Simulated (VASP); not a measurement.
VASP runs on Co (hcp) share one base input (PBE GGA, plane waves, VASP's PBE PAW potentials (set 64)) and change the settings named in each case.

File POSCAR:
```
Co
1
    1.2621230000    -2.1288540000     0.0000000000
    1.2621230000     2.1288540000     0.0000000000
    0.0000000000     0.0000000000     4.1581130000
Co
2
Direct
  0.3333330000   0.6666670000   0.2500000000
  0.6771300000   0.3437960000   0.7500000000
```

File KPOINTS:
```
Automatic mesh
0
Gamma
15 15 8
0 0 0
```

### INCAR
```
# general
SYSTEM =Co
PREC   =Accurate
ENCUT  =400
LREAL  =.FALSE.
LASPH  =.TRUE.

# electronic loop
EDIFF  =1E-6
NELM   =100
ALGO   =Normal
LMAXMIX=4

# smearing
ISMEAR =1
SIGMA  =0.1

# functional
GGA    =PE

# spin
ISPIN  =2
MAGMOM =1.8 1.8

# ions
ISIF   =2

# output
LWAVE  =.FALSE.
LCHARG =.FALSE.
LORBIT =10
```

POTCAR, in this order: Co (PBE.64 set). Program: vasp_std.

```csv
change,pressure (GPa),electronic steps
base run,-6.14,13
EDIFF = 1E-2,-6.29,10
EDIFF = 1E-3,-5.33,10
EDIFF = 1E-4,-6.28,11
EDIFF = 1E-5,-6.12,12
EDIFF = 1E-8,-6.12,18
```

From EDIFF = 1E-5 on, the pressure holds at -6.12 to -6.14 GPa. With looser thresholds it scatters without a trend between -6.29 and -5.33 GPa, since the loop stops before the density is self-consistent enough for the stress.

Left out are runs that ran out of time, are held back, or changed the cell or the kind of run, fixed moments of cells without a moment, rows past the twelfth, gaps on odd meshes, pressures of charged cells and columns that move by less than the noise.

The compound is Co in the hcp structure. The cell was not relaxed at this level, it is distorted from the ideal structure. The spin order is the one that the start imposed; others were not tried in this run.
